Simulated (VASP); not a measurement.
Computed with RPBE GGA, VASP's PBE PAW potentials (set 64) (plane waves; VASP).

The input files of a VASP run:

**POSCAR**
```
FeAl
1
    2.9177865824     0.0000000000     0.0000000000
    0.0000000000     2.9177865824     0.0000000000
    0.0000000000     0.0000000000     2.9177865824
Al Fe
1 1
Direct
  0.5000000000   0.5000000000   0.5000000000
  0.0000000000   0.0000000000   0.0000000000
```

**KPOINTS**
```
Automatic mesh
0
Gamma
 13 13 13
```

### INCAR
```
# general
SYSTEM  = FeAl
PREC    = Accurate
ENCUT   = 520
LREAL   = F
LASPH   = T   # aspherical one-centre terms

# electronic loop
EDIFF   = 1E-7   # SCF stop (eV)
NELM    = 100   # most electronic steps
ALGO    = Normal   # blocked Davidson
LMAXMIX = 4   # l cut-off of mixed one-centre charges

# smearing
ISMEAR  = 1
SIGMA   = 0.1   # width (eV)

# functional
GGA     = RP

# ions
ISIF    = 2

# output
LWAVE   = F
LCHARG  = F
```

POTCAR, in this order: Al Fe (PBE.64 set). Program: vasp_std.

Q: What will the output report for the number of irreducible k-points (NKPTS), largest plane-wave count, number of space-group operations, FFT grid (NGX, NGY, NGZ)?

A: 
```yaml
number of irreducible k-points (NKPTS): 84
largest_plane_wave_count: 691
number_of_space_group_operations: 48
FFT grid (NGX, NGY, NGZ): 24 × 24 × 24
```

The compound is FeAl in the CsCl type structure. This cell is one point of a volume scan, at 1.03 of the reference volume. The run is not spin-polarised, so no magnetic state was tried. The electron count is odd and the run is not spin-polarised, which forces a metal.
